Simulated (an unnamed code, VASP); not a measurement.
**Si32HO64 (start site: H_i (bond centre, by O)): VASP beside the unnamed code**

One calculation is typed for both programs; each brings its own data sets. How far apart do they land? The cell is taken from a series of runs on this material, whose earlier steps may have relaxed, scaled, displaced or heated it; both programs get it as it stands.

Main program and level: unnamed code; plane waves, with VASP 6.6.1 beside it; r2SCAN.

### Step 1. The structure

The cell holds 97 atoms: 32 Si, 64 O and 1 H. Its edges and angles: a = 9.926 Å, b = 9.926 Å, c = 11.836 Å, α = 53.4°, β = 53.4°, γ = 73.2°. It derives from SiO2 (SiO2 (P4_2/mnm)). Nearest the centre at fractional (0.639, 0.736, 0.312): H97 at 0.82 Å, Si26 at 1.00 Å, O85 at 1.40 Å, O87 at 1.81 Å, O82 at 2.02 Å, Si29 at 2.10 Å, O84 at 2.22 Å, O86 at 2.30 Å. The cell carries charge −1.

### Step 2. VASP: single point, r2SCAN

With cell and atoms fixed, the geometry can't cause a difference; cores, projectors, grids and the points listed under the comparison can.

Lines of VASP's logs that name or quote its potential files are left out.

INCAR reads:

```
SYSTEM = Si32HO64
PREC = Accurate
ENCUT = 580
EDIFF = 1E-06
NELM = 120
ISMEAR = -1
SIGMA = 0.01
LREAL = Auto
ALGO = Normal
METAGGA = R2SCAN
LASPH = .TRUE.
NELECT = 514
NBANDS = 328
LORBIT = 11
LWAVE = .FALSE.
LCHARG = .FALSE.
ISIF = 2
ISYM = 0
GGA_COMPAT = .FALSE.
EFERMI = MIDGAP
LMIXTAU = .TRUE.
KPAR = 4
```

POSCAR reads:

```
Si32HO64
1.0
    0.0000000000      8.3695907132      5.3368094992
    8.3695907132      0.0000000000      5.3368094992
    8.3695907132      8.3695907132      0.0000000000
Si O H
32 64 1
Direct
    0.0046447982      0.0057574294      0.9943464867
    0.2505209516      0.2480236395      0.2515138422
[... 8 atom lines left out ...]
    0.1278007727      0.6234137509      0.1243643419
    0.3697216420      0.8675430171      0.3849608991
[... 2 atom lines left out ...]
    0.1207449552      0.6244288593      0.6278305387
[... 1 atom line left out ...]
    0.5019402627      0.9967054893      0.0034000396
[... 1 atom line left out ...]
    0.6298219548      0.1199356063      0.1261650714
    0.8724864202      0.3763585937      0.3756470101
    0.5003215138      0.9985244465      0.4997856137
[... 4 atom lines left out ...]
    0.7653626006      0.7516894710      0.2455983968
    0.6298857907      0.6242961216      0.1215761701
    0.8761317629      0.8748238893      0.3745773134
    0.4924204338      0.5017503891      0.5052924411
[... 1 atom line left out ...]
    0.6234080277      0.6222608221      0.6265965830
    0.8781906238      0.8714384529      0.8713628060
    0.0057883567      0.9986463980      0.1528602677
[... 5 atom lines left out ...]
    0.2213369668      0.0281241094      0.3751636034
[... 3 atom lines left out ...]
    0.0031271846      0.9995241093      0.8439609762
[... 2 atom lines left out ...]
    0.2687998843      0.4641082941      0.6341927435
[... 1 atom line left out ...]
    0.4709280916      0.2777707807      0.6254045460
    0.9996646986      0.4998866947      0.1537593939
    0.2400717415      0.7505578497      0.4068270019
    0.9993241344      0.5004597473      0.3467597010
[... 4 atom lines left out ...]
    0.4735316050      0.7763015681      0.1267543364
[... 3 atom lines left out ...]
    0.2254558327      0.7585085017      0.6080295634
[... 3 atom lines left out ...]
    0.4702881991      0.7751704461      0.6261091751
    0.5002455001      0.9957731313      0.1576458273
    0.7491978125      0.2510990567      0.4031144798
    0.5017243066      0.9970931968      0.3483265266
[... 2 atom lines left out ...]
    0.7787169223      0.4680515629      0.1252836506
    0.7231683711      0.0278411457      0.3743883751
[... 2 atom lines left out ...]
    0.7498689346      0.2508561363      0.9024454534
[... 1 atom line left out ...]
    0.7488624168      0.2500833592      0.5978180253
[... 1 atom line left out ...]
    0.7783883611      0.4709798381      0.6253132360
    0.7234921896      0.0259085258      0.8756682089
[... 2 atom lines left out ...]
    0.7506103638      0.7504162840      0.4029072673
    0.5005639210      0.5008693487      0.3464185761
    0.7685035120      0.7387867155      0.0798875453
    0.4667463572      0.6962246556      0.4417140188
    0.7970235290      0.9934336500      0.1117067959
    0.7186398256      0.5311934572      0.3761481781
    0.9786571209      0.7807914207      0.1206999880
    0.5029253998      0.4884282996      0.6612870441
    0.7494160463      0.7498784669      0.8966727954
[... 1 atom line left out ...]
    0.7476891778      0.7497793626      0.5969178940
[... 4 atom lines left out ...]
    0.6315311386      0.8097957399      0.2321728232
```

KPOINTS reads:

```
Points of the shifted mesh
8
Reciprocal
 0.2500000000  0.2500000000  0.2500000000 1
 0.2500000000  0.2500000000  0.7500000000 1
 0.2500000000  0.7500000000  0.2500000000 1
 0.2500000000  0.7500000000  0.7500000000 1
 0.7500000000  0.2500000000  0.2500000000 1
 0.7500000000  0.2500000000  0.7500000000 1
 0.7500000000  0.7500000000  0.2500000000 1
 0.7500000000  0.7500000000  0.7500000000 1
```

The projector-augmented-wave data sets are Si, O and H (PBE family, release 64).

Command:

```console
$ mpirun -np 8 vasp_std
```

Numbers of over 12 decimals in the logs are rounded to 6 here.

Output:

```text
[banner, memory and clock lines left out]
running    8 mpi-ranks, on    1 nodes
[...]
|                                                                             |
|           W    W    AA    RRRRR   N    N  II  N    N   GGGG   !!!           |
|           W    W   A  A   R    R  NN   N  II  NN   N  G    G  !!!           |
|           W    W  A    A  R    R  N N  N  II  N N  N  G       !!!           |
|           W WW W  AAAAAA  RRRRR   N  N N  II  N  N N  G  GGG   !            |
|           WW  WW  A    A  R   R   N   NN  II  N   NN  G    G                |
|           W    W  A    A  R    R  N    N  II  N    N   GGGG   !!!           |
|                                                                             |
|     For optimal performance we recommend to set                             |
|       NCORE = 2 up to number-of-cores-per-socket                            |
|     NCORE specifies how many cores store one orbital (NPAR=cpu/NCORE).      |
|     This setting can greatly improve the performance of VASP for DFT.       |
[...]
DAV:   5    -0.115626504561E+04   -0.35191E-01   -0.35141E-01  6136   0.113E+00BRMIX: very serious problems
 the old and the new charge density differ
 old charge density:   513.00000 new  514.00000
BRMIX: very serious problems
 the old and the new charge density differ
 old charge density:   513.00000 new  514.00000
BRMIX: very serious problems
 the old and the new charge density differ
 old charge density:   513.00000 new  514.00000
BRMIX: very serious problems
 the old and the new charge density differ
 old charge density:   513.00000 new  514.00000
    0.726E+01
DAV:   6    -0.999170494026E+03    0.15709E+03   -0.19241E+02  5960   0.231E+01    0.390E+01
DAV:   7    -0.924349009991E+03    0.74821E+02   -0.28043E+01  5920   0.130E+01    0.139E+01
DAV:   8    -0.968344322045E+03   -0.43995E+02   -0.23382E+01  5840   0.964E+00    0.776E+00
DAV:   9    -0.921660039593E+03    0.46684E+02   -0.15046E+01  5632   0.762E+00    0.251E+00
[...]
DAV:  20    -0.927745030389E+03   -0.16932E-04   -0.33402E-06  4280   0.623E-03    0.119E-03
DAV:  21    -0.927745032162E+03   -0.17731E-05   -0.39397E-07  3288   0.217E-03    0.593E-04
DAV:  22    -0.927745032534E+03   -0.37202E-06   -0.13617E-07  3024   0.124E-03
   1 F= -.92774503E+03 E0= -.92774503E+03  d E =0.000000E+00
```

OUTCAR, selected parts (step 2):

```text
  FREE ENERGIE OF THE ION-ELECTRON SYSTEM (eV)
  ---------------------------------------------------
  free  energy   TOTEN  =      -927.7450325344 eV

  energy  without entropy=     -927.7450325344  energy(sigma->0) =     -927.74503253

[... 2 further parts left out ...]
[key lines of the parts left out:]
E-fermi :  12.5124
```

The cell is charged against a uniform background.

The run ends at a pressure of 7.25 GPa, with forces up to 0.11 eV/Å.

### Step 3. The unnamed code: single point, r2SCAN

The unnamed code runs on its PAW soft_1 files.

The same cell, functional, mesh and smearing now go to the unnamed code.

input.yaml reads:

```yaml
crystal:
  checkpoint: "../qm1.relax.run"
  host: checkpoint
total_charge: -1
basis:
  ecutwfc: 500
  xc_grid: 2
hamiltonian:
  xc: r2scan
  pseudopotentials: { kind: paw, paw: { folder: soft_1 } }
kpoints:
  mp_grid: { grid: [2, 2, 2], shift: [0.5, 0.5, 0.5] }
scf:
  occupations: { method: fermi_dirac, width: 0.01 }
  max_iter: 60
output:
  forces: true
  eigenvalues: true
  charged_corrections:
    epsilon: [3.41, 3.41, 3.58]
    static_epsilon: [11.6, 11.6, 9.01]
    defect_position: [0.63901, 0.73599, 0.3125]
  eigenstates: { localisation: true }
  populations: true
  band_densities: [{ bands: [v1, v1] }, { bands: [c1, c1] }]
  write_density: true
  write_potential: true
  volumetric_format: npy
  elf: true
checkpoint:
  read: "../qm1.relax.run"
  write: "../qm1.point.run"
  compress: false
  write_wavefunctions: false
  write_every: 100000
```

Command:

```console
$ dft run input.yaml --threads 8 --pin off --max-ram 22609MiB --backend cpu --events-out ev --progress --plain --runs-dir out
```

Output:

```text
crystal.checkpoint: the structure is that of <dir>, a `relax` run, at its step 16: its result, under r2scan at a charge of -1 e; 97 atoms read, 0 with a starting moment; crystal.structure_sha256 for this input is
Engine: dft, aarch64-unknown-linux-gnu
Pseudopotentials: kind: paw
Pseudopotential: Si, paw, valence charge 4, recommended cutoff 500 eV (meta_gga), soft_1/Si.paw
Pseudopotential: O, paw, valence charge 6, recommended cutoff 500 eV (meta_gga), soft_1/O.paw
Pseudopotential: H, paw, valence charge 1, recommended cutoff 500 eV (meta_gga), soft_1/H.paw
Functional definition: r2SCAN
  parameter k0 = 0.174
  parameter k1 = 0.065
  parameter a1 = 4.9479
  exchange = r2scan_x(k0 = k0, k1 = k1, a1 = a1)
  correlation = r2scan_c
Crystal: 97 atoms, lattice volume = 747.688 Å³
Basis set: ecut = 500 eV, 18959 PW (Γ), exchange–correlation on 150×150×180 points (8 copies of the dense FFT grid, shifted against one another)
Bands: 354, of which v1, the nominal top of the filled ones, is band 257 counted from 1 (256 counted from 0)
Symmetry: 1 space group operations
Space group: P1 (ITA 1), of the structure as read, at distance tolerance 9.1e-5 Å
k-points: 4 of 8 (time reversal used)
Non-local potential: Si, projectors of the file, l = 0: 2, l = 1: 2, l = 2: 1
Non-local potential: O, projectors of the file, l = 0: 2, l = 1: 2, l = 2: 1
Non-local potential: H, projectors of the file, l = 0: 2, l = 1: 1
PAW form: soft (Blöchl's): semilocal exchange-correlation on the pseudo side does not see the compensation charge
PAW frozen core: Si, regenerated for the run's functional (the file was generated under x = pbe(κ = 0.804, μ = 0.219515), c = pbe(β = 0.066725))
PAW frozen core: O, regenerated for the run's functional (the file was generated under x = pbe(κ = 0.804, μ = 0.219515), c = pbe(β = 0.066725))
PAW one-centre angular grid: Si, 302 points (default); XC on 160 Gauss nodes
PAW one-centre angular grid: O, 302 points (default); XC on 160 Gauss nodes
PAW one-centre angular grid: H, 302 points (default); XC on 160 Gauss nodes
Initial density: read from a saved state, or passed on in memory by an earlier SCF of this step, an earlier step, the calling program or the single point that the run made first
Initial wavefunctions: pseudopotential atomic-orbital guess — the wavefunctions supplied were not used: k-point sampling differs
Functional: x = r2scan, c = r2scan; τ floored in thin density (d = 2e-4 eV/Å³)
iter 1 solved again at ethr=2.38e-7 eV; its pass at ethr=3.10e-3 eV (dr2=1.22e-3 eV) is discarded
SCF iter   1: F=—  HF=-56946.671238 eV  |F-HF|=—  |Δ(HF+E_count)|=         —  Δρ=4.47e-4  dr2=9.14e-4  dr2_τ=7.58e-5  ethr=2.38e-7  ⟨swp⟩=15.8  Hψ=13598  notcnv=0  defer=17
preconditioner: auto → Resta (q_TF=auto, 2.563 Å⁻¹)  ε∞=3.3  [insulator: Δε(μ)=4.370 eV  Ē_g=20.103 eV  σ=0.010 eV  W_gap=1.00  n_scr=200 (ndim 8)  ℏωp=30.8 eV  f_vac=0.000  D(μ)=0.00/eV (n_scr^D=0)  ε∞_Penn≈3.3]
SCF iter   2: F=—  HF=-56946.671057 eV  |F-HF|=—  |Δ(HF+E_count)|=   1.81e-4  Δρ=1.71e-4  dr2=9.00e-5  dr2_τ=1.57e-5  ethr=1.78e-7  ⟨swp⟩=2.5  Hψ=2385  notcnv=0  defer=11
SCF iter   3: F=—  HF=-56946.671758 eV  |F-HF|=—  |Δ(HF+E_count)|=   7.01e-4  Δρ=6.86e-5  dr2=1.38e-5  dr2_τ=1.18e-6  ethr=1.75e-8  ⟨swp⟩=3.0  Hψ=1929  notcnv=0  defer=11
SCF iter   4: F=—  HF=-56946.671764 eV  |F-HF|=—  |Δ(HF+E_count)|=   6.21e-6  Δρ=7.36e-6  dr2=2.27e-7  dr2_τ=2.04e-8  ethr=2.68e-9  ⟨swp⟩=2.5  Hψ=2017  notcnv=0  defer=11
SCF iter   5: F=-56946.671764 eV  HF=-56946.671764 eV  |F-HF|=2.53e-8  |Δ(HF+E_count)|=   1.43e-7  Δρ=2.91e-6  dr2=3.91e-8  dr2_τ=5.65e-9  ethr=1.95e-11  ⟨swp⟩=21.5  Hψ=12772  notcnv=0
SCF 1 converged in 5 iterations: F = -56946.671764 eV  dr2 = 3.91e-8
  greatest PAW one-centre occupation: 0.876 electrons in one spin orbital (limit 2), on the O atom at site 80 (counted from 0), in its partial waves of l = 0
SCF converged after 5 iterations
Free energy (F): -56946.671764 eV
Harris-Foulkes:  -56946.671764 eV  (|F-HF|=2.53e-8)
Internal energy: -56946.671764 eV  (E = F + TS)
E sigma→0 (E₀):  -56946.671764 eV
Fermi energy:    14.806232 eV
--- Per-component energies (eV) ---
  E_band       = 688.001875
  E_kinetic    = 12751.656720
  E_local      = -19426.388346  (includes V_loc(G=0)·N_el)
  E_nonlocal   = 3938.489832
  E_hartree    = 7174.265141
  E_xc         = -6379.009110
  E_vxc        = -8393.548424  (∫ρ·V_xc dr)
  E_paw        = -27204.831540  (= ΣΔE_a)
  E_vpaw       = -3029.557876  (= ΣTr[D̂ρ^β])
  E_aug_tail   = 0.019760  (compensation charges beyond the density's cutoff)
  E_vtau       = 498.797438  (kinetic-family band-sum trace: ∫τ·v_τ [+ j·A + Jᵃ·Aᵃ] dr)
  E_ewald      = -27796.384130
  E_core_change = -4.490091  (= ΣΔE_core)
  E_smearing   = -0.000000  (= −TS)
  E_closure    = -0.000000  (closes the sum)
  E_deformation_potential = -19.246565  (in the stress; not in F)
  Σ components = -56946.671764   (vs F -56946.671764, Δ=0.00e0)
[...]
k-point 3: bands = [... 253 lower, 9.4690, 9.6601, 9.9346, 12.6180, 17.4135, 18.0124, 18.3364, 18.3488, ... 93 higher]
--- Löwdin populations: 97 sites ---
  site symbol       q [e]
     0     Si      2.3382
     1     Si      2.3484
     2     Si      2.3451
     3     Si      2.3484
     4      O      6.7433
     5      O      6.7382
     6      O      6.7361
     7      O      6.7365
     8      O      6.7428
     9      O      6.7375
    10      O      6.7358
    11      O      6.7419
    12     Si      2.3468
    13     Si      2.3431
    14     Si      2.3472
    15     Si      2.3445
    16      O      6.7324
    17      O      6.7427
    18      O      6.7450
    19      O      6.7414
    20      O      6.7417
    21      O      6.7418
    22      O      6.7342
    23      O      6.7365
[...]
89      O      6.7447
    90      O      6.7395
    91      O      6.7371
    92      O      6.7400
    93      O      6.7420
    94      O      6.7417
    95      O      6.7413
    96      H      1.1397
  spilling = 0.012074 (of n_electrons = 514.000000)
--- Band densities, each state counted as filled ---
  window                                       electrons  max residual (eV)  cut levels
  bands: [v1, v1]                               2.000000             2.3e-9           0
  bands: [c1, c1]                               2.000000             3.3e-4           0
```

It took 81 s on 8 threads of Arm Neoverse V2, shared host; peak memory 6.2 GiB.

### Step 4. Side by side

Known differences besides the potentials themselves: VASP keeps PBE cores, the unnamed code makes them for the functional; the cutoff is 500 eV in the unnamed code and 580 eV in VASP (PREC = Accurate, projectors in real space). Total energies have different zeros and are not compared.

The two programs side by side:

```
              quantity  unnamed  VASP  difference
gap on the k mesh (eV)   4.367  4.344      +0.023
```

Forces on 9 of the 97 atoms, those with the largest forces and the largest differences (eV/Å; atoms numbered as in POSCAR):

```
atom         unnamed x, y, z            VASP x, y, z
Si12   0.012, -0.011, -0.003    0.036, -0.036, 0.030
Si26   0.006, -0.006, -0.005   0.036, -0.079, -0.059
 O39   -0.026, 0.028, -0.007   -0.048, 0.051, -0.009
 O40    -0.027, 0.028, 0.002    -0.050, 0.053, 0.003
 O46    0.026, -0.024, 0.004    0.049, -0.049, 0.014
 O77    0.033, -0.033, 0.004    0.050, -0.051, 0.002
 O84     0.011, 0.002, 0.009     0.046, 0.048, 0.002
 O86   0.017, -0.027, -0.016   0.047, -0.053, -0.033
 O89  -0.024, -0.029, -0.005  -0.048, -0.053, -0.005
```

The forces differ by 15 meV/Å r.m.s., which is 51.1 % of the r.m.s. force of 0.029 eV/Å (both taken over all components). A gap on the mesh is an upper bound, since the band edges may lie between its points. The cell carries a charge of -1 e against a uniform background, so its pressure also hangs on how the neutralising background is counted, and in a defect's cell a gap may be the spacing between its levels.

### Step 5. Results

| Property | Result |
| --- | --- |
| r.m.s. force difference (single point, r2SCAN) | 15 meV/Å |

In words: The r.m.s. force difference is 15 meV/Å (single point, r2SCAN), beyond the 12 meV/Å picked in this series as the mark of a large difference. What causes the difference of the single point, r2SCAN pair stays open here. How closely two codes agree says nothing of how well the functional describes the real material.

[Lines on the potential files, build, host, timing and source positions are cut from VASP's logs without a mark.]

[Logs are printed without paths, hosts, clocks, repeated set-up lines and the standing remarks that a program may print on its own settings, such as how far it seeks lower states.]

[Hosts, paths, dates, database ids (printed as entryN), source tags and the programs' standing remarks are cut or masked in the printed files.]

[VASP runs that did not converge can be left out without a line of their own.]
